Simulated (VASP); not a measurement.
Computed with PBE GGA, VASP's PBE PAW potentials (set 64) (plane waves; VASP 6.6.1).

A VASP calculation is set up with these files.

**KPOINTS**
```
Regular mesh
0
Gamma
12 12 1
0 0 0
```

INCAR:
```
# general
SYSTEM  = Nb2C
PREC    = Accurate
ENCUT   = 400
LREAL   = .FALSE.
LASPH   = .TRUE.

# electronic loop
EDIFF   = 1E-6
NELM    = 100
ALGO    = Normal
LMAXMIX = 4

# smearing
ISMEAR  = -1
SIGMA   = 0.1

# functional
GGA     = PE

# ions
ISIF    = 2

# output
LWAVE   = .FALSE.
LCHARG  = .FALSE.
```

POSCAR:
```
Nb2C
16.4711850
  0.1845264928   0.0000000000   0.0000000000
 -0.0922632464   0.1598045921   0.0000000000
  0.0000000000   0.0000000000   1.0000000000
C Nb
1 2
direct
  0.0108310000  -0.0120040000   0.5037380000
  0.3069980000   0.6625630000   0.5743940000
  0.6821710000   0.3494410000   0.4218680000
```

POTCAR, in this order: C Nb_sv (PBE.64 set). Program: vasp_std.

Output

File OUTCAR:
```
 ion  position               nearest neighbor table
   1  0.011  0.988  0.504-   2 2.01   2 2.13   3 2.16   2 2.19   3 2.22   3 2.26
   2  0.307  0.663  0.574-   1 2.01   1 2.13   1 2.19   3 3.00
   3  0.682  0.349  0.422-   1 2.16   1 2.22   1 2.26   2 3.00
  LATTYP: Found a hexagonal cell.
 ALAT       =     3.0393700000
 C/A-ratio  =     5.4192760342
 Subroutine PRICEL returns:
 Original cell was already a primitive cell.
 Subroutine GETGRP returns: Found  1 space group operations
The static configuration has the point symmetry C_1 .
The dynamic configuration has the point symmetry C_1 .
 Subroutine INISYM returns: Found  1 space group operations
 Subroutine IBZKPT returns following result:
 Found     74 irreducible k-points:

 Following reciprocal coordinates:
            Coordinates               Weight
  0.000000  0.000000  0.000000      1.000000
  0.083333  0.000000  0.000000      2.000000
  0.000000  0.083333  0.000000      2.000000
 -0.083333  0.083333  0.000000      2.000000
  0.166667  0.000000  0.000000      2.000000
  0.000000  0.166667  0.000000      2.000000
 -0.166667  0.166667  0.000000      2.000000
  0.250000  0.000000  0.000000      2.000000
  0.000000  0.250000  0.000000      2.000000
 -0.250000  0.250000  0.000000      2.000000
  0.333333  0.000000  0.000000      2.000000
  0.000000  0.333333  0.000000      2.000000
 -0.333333  0.333333  0.000000      2.000000
  0.416667  0.000000  0.000000      2.000000
  0.000000  0.416667  0.000000      2.000000
 -0.416667  0.416667  0.000000      2.000000
  0.500000  0.000000  0.000000      1.000000
  0.000000  0.500000  0.000000      1.000000
  0.500000  0.500000  0.000000      1.000000
  0.083333  0.083333  0.000000      2.000000
 -0.083333  0.166667  0.000000      2.000000
 -0.166667  0.083333  0.000000      2.000000
  0.166667  0.083333  0.000000      2.000000
 -0.083333  0.250000  0.000000      2.000000
 -0.250000  0.166667  0.000000      2.000000
 -0.166667  0.250000  0.000000      2.000000
  0.083333  0.166667  0.000000      2.000000
  0.250000 -0.083333  0.000000      2.000000
  0.250000  0.083333  0.000000      2.000000
 -0.083333  0.333333  0.000000      2.000000
 -0.333333  0.250000  0.000000      2.000000
 -0.250000  0.333333  0.000000      2.000000
  0.083333  0.250000  0.000000      2.000000
  0.333333 -0.083333  0.000000      2.000000
  0.333333  0.083333  0.000000      2.000000
 -0.083333  0.416667  0.000000      2.000000
 -0.416667  0.333333  0.000000      2.000000
 -0.333333  0.416667  0.000000      2.000000
  0.083333  0.333333  0.000000      2.000000
  0.416667 -0.083333  0.000000      2.000000
   k-points           NKPTS =     74   k-points in BZ     NKDIM =     74   number of bands    NBANDS=     19
   number of dos      NEDOS =    301   number of ions     NIONS =      3
   total plane-waves  NPLWV =  43200
   dimension x,y,z NGX =    20 NGY =   20 NGZ =  108
   dimension x,y,z NGXF=    40 NGYF=   40 NGZF=  216
   ions per type =               1   2
   PREC   = accura    normal or accurate (medium, high low for compatibility)
   ISTART =      0    job   : 0-new  1-cont  2-samecut
   ICHARG =      2    charge: 1-file 2-atom 10-const
   ISPIN  =      1    spin polarized calculation?
   LNONCOLLINEAR =      F non collinear calculations
   LSORBIT =      F    spin-orbit coupling
   INIWAV =      1    electr: 0-lowe 1-rand  2-diag
   ENCUT  =  400.0 eV  29.40 Ry    5.42 a.u.   4.96  4.96 26.86*2*pi/ulx,y,z
   NELM   =    100;   NELMIN=  2; NELMDL= -5     # of ELM steps
   EDIFF  = 0.1E-05   stopping-criterion for ELM
   LREAL  =      F    real-space projection
...
```

File OSZICAR:
```
       N       E                     dE             d eps       ncg     rms          rms(c)
DAV:   1     0.231795460481E+03    0.23180E+03   -0.15390E+04  3740   0.115E+03
DAV:   2    -0.975062159984E+01   -0.24155E+03   -0.23625E+03  3765   0.426E+02
DAV:   3    -0.325049085453E+02   -0.22754E+02   -0.22180E+02  4800   0.936E+01
DAV:   4    -0.342649999636E+02   -0.17601E+01   -0.17095E+01  4322   0.249E+01
DAV:   5    -0.343345992290E+02   -0.69599E-01   -0.67982E-01  4653   0.425E+00    0.155E+01
DAV:   6    -0.287555322308E+02    0.55791E+01   -0.46117E+01  3778   0.402E+01    0.513E+00
DAV:   7    -0.294711589219E+02   -0.71563E+00   -0.14433E+01  4720   0.192E+01    0.523E+00
DAV:   8    -0.285254601291E+02    0.94570E+00   -0.69731E+00  4368   0.117E+01    0.271E+00
DAV:   9    -0.284772288166E+02    0.48231E-01   -0.66610E-01  4180   0.471E+00    0.813E-01
DAV:  10    -0.284762017095E+02    0.10271E-02   -0.86140E-02  4104   0.195E+00    0.416E-01
DAV:  11    -0.284758876470E+02    0.31406E-03   -0.59436E-03  4092   0.673E-01    0.184E-01
DAV:  12    -0.284754454836E+02    0.44216E-03   -0.32759E-03  3728   0.401E-01    0.598E-02
DAV:  13    -0.284753104649E+02    0.13502E-03   -0.58037E-04  4175   0.156E-01    0.330E-02
DAV:  14    -0.284750456461E+02    0.26482E-03   -0.25447E-04  3952   0.821E-02    0.187E-02
DAV:  15    -0.284750528007E+02   -0.71546E-05   -0.67670E-05  3912   0.523E-02    0.112E-02
DAV:  16    -0.284751917961E+02   -0.13900E-03   -0.22355E-05  3199   0.317E-02    0.643E-03
DAV:  17    -0.284753032275E+02   -0.11143E-03   -0.12226E-05  3012   0.178E-02    0.354E-03
DAV:  18    -0.284753809970E+02   -0.77770E-04   -0.38917E-06  2922   0.957E-03    0.286E-03
DAV:  19    -0.284754156200E+02   -0.34623E-04   -0.14484E-06  2491   0.637E-03    0.116E-03
DAV:  20    -0.284754240188E+02   -0.83988E-05   -0.38243E-07  2256   0.348E-03    0.584E-04
DAV:  21    -0.284754258306E+02   -0.18117E-05   -0.93434E-08  2009   0.203E-03    0.348E-04
DAV:  22    -0.284754266522E+02   -0.82167E-06   -0.11328E-07  2045   0.196E-03
   1 F= -.28475427E+02 E0= -.28424065E+02  d E =-.102723E+00
```

OUTCAR:
```
------------------------ aborting loop because EDIFF is reached ----------------------------------------
  FORCE on cell =-STRESS in cart. coord.  units (eV):
  Direction    XX          YY          ZZ          XY          YZ          ZX
  --------------------------------------------------------------------------------------
  Total        2.4315537      2.4210106     -1.9965907     -0.6592010      0.3534272      1.2098866
  in kB       29.5645945     29.4364036    -24.2759991     -8.0150443      4.2972247     14.7106793
  external PRESSURE =      11.5749997 kB  Pullay stress =       0.0000000 kB
  volume of cell :      131.77
      direct lattice vectors                 reciprocal lattice vectors
     3.039370000  0.000000000  0.000000000     0.329015553  0.189957263  0.000000000
    -1.519685000  2.632171000  0.000000000     0.000000000  0.379914527  0.000000000
     0.000000000  0.000000000 16.471185000     0.000000000  0.000000000  0.060712086
 POSITION                                       TOTAL-FORCE (eV/Angst)
 -----------------------------------------------------------------------------------
     -1.46852      2.60057      8.29716        -1.412838      0.824777     -1.359481
     -0.07381      1.74398      9.46095         1.239279     -0.298536      0.069878
      1.54233      0.91979      6.94867         0.173559     -0.526241      1.289604
 -----------------------------------------------------------------------------------
    total drift:                               -0.000358     -0.000154      0.000043
  FREE ENERGIE OF THE ION-ELECTRON SYSTEM (eV)
  ---------------------------------------------------
  free  energy   TOTEN  =       -28.4754266522 eV

  energy  without entropy=      -28.3727038453  energy(sigma->0) =      -28.42406525
```
(Selected blocks of OUTCAR.)

At this cut-off the stress carries a Pulay error, which pulls relaxed volumes low. The cell holds a wide vacuum, so values per volume refer to the whole cell.

The cell is a sheet with vacuum, built from a generated structure.
